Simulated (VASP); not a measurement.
# KCH₃S: constrained RPA: how the levels kept from screening move one pair's Coulomb integrals

KCH₃S, molecule in box, 6 atoms in the cell. PBE, constrained RPA for the effective Coulomb interaction; PAW potentials C_GW, S_GW, K_sv_GW, H_GW (PBE set).

Room added around the molecule (Å): 8; Target states: HOMO and LUMO; Empty bands asked for: 406; Cutoff of the response function (eV): 80.

## Input

INCAR.step1:
```
SYSTEM = KH3CS
  ENCUT = 420
  PREC = Accurate
  ISMEAR = -1
  SIGMA = 0.02
  LASPH = .True.
  EDIFF = 1E-7
  GGA = PE
  ALGO = Normal
  NELM = 150
  LWAVE = .True.
  LCHARG = .False.
```

INCAR.step2, as INCAR.step1 but for:
```
- NELM = 150
+ NELM = 40
+ NELMIN = 12
+ NBANDS = 417
+ LOPTICS = .True.
```

INCAR.step3:
```
SYSTEM = KH3CS
  ENCUT = 420
  PREC = Accurate
  ISMEAR = -1
  SIGMA = 0.02
  LASPH = .True.
  GGA = PE
  ALGO = CRPA
  NBANDS = 420
  ENCUTGW = 80
  PRECFOCK = Fast
  LOCALIZED_BASIS = BLOCH
  LWAVE = .False.
  LCHARG = .False.
  NTARGET_STATES = 11 12
```

INCAR.step4, as INCAR.step3 but for:
```
+ NCRPA_BANDS = 11 12
```

INCAR.step5 to INCAR.step6 change the same tag again: NCRPA_BANDS = 10 11 12 13, 9 10 11 12 13 14.

KPOINTS:
```
k-points
0
Gamma
  1 1 1
```

POSCAR:
```
KH3CS
1.0
   11.7200000000      0.0000000000      0.0000000000
    0.0000000000     10.7500000000      0.0000000000
    0.0000000000      0.0000000000     10.7100000000
C S K H
1 1 1 3
Direct
    0.4228455700      0.5614046500      0.4380345500
    0.4541339600      0.4052372100      0.4936928100
    0.6584940300      0.3720837200      0.6265873000
    0.3415059700      0.5610790700      0.3882119500
    0.4880588800      0.5951441800      0.3734127000
    0.4156271400      0.6279162800      0.5148132600
```

Commands (each step's output is kept before the next begins):
```
cat potpaw_PBE.64/C_GW/POTCAR potpaw_PBE.64/S_GW/POTCAR potpaw_PBE.64/K_sv_GW/POTCAR potpaw_PBE.64/H_GW/POTCAR > POTCAR
cp INCAR.step1 INCAR
mpirun -np 4 vasp_std > vasp.out
cp INCAR.step2 INCAR
mpirun -np 4 vasp_std > vasp.out
cp INCAR.step3 INCAR
mpirun -np 4 vasp_std > vasp.out
rm WFULL*.tmp
cp INCAR.step4 INCAR
mpirun -np 4 vasp_std > vasp.out
rm WFULL*.tmp
cp INCAR.step5 INCAR
mpirun -np 4 vasp_std > vasp.out
rm WFULL*.tmp
cp INCAR.step6 INCAR
mpirun -np 4 vasp_std > vasp.out
```

## Result

- Smallest screened Coulomb mean in the table (eV): 4.93
- Largest (eV): 5.07

The same integrals with different levels kept from screening:

| Transitions left out of the screening | Number of target states | Screened Coulomb mean (eV) | Screened exchange between states (eV) | Bare exchange between states (eV) |
|---|---|---|---|---|
| nothing | 2 | 4.93 | 0.03 | 0.04 |
| HOMO and LUMO (bands 11 to 12) | 2 | 4.94 | 0.03 | 0.04 |
| HOMO-1 to LUMO+1 (bands 10 to 13) | 2 | 5.03 | 0.03 | 0.04 |
| HOMO-2 to LUMO+2 (bands 9 to 14) | 2 | 5.07 | 0.03 | 0.04 |

Target levels:

| Band | Energy (eV) | Occupation |
|---|---|---|
| 11 | -3.05 | 1.00 |
| 12 | -1.37 | 0.00 |

VASP 6.6.1 took 194 s on 4 cores (AMD EPYC 7R43 (Zen 3)), a shared host.
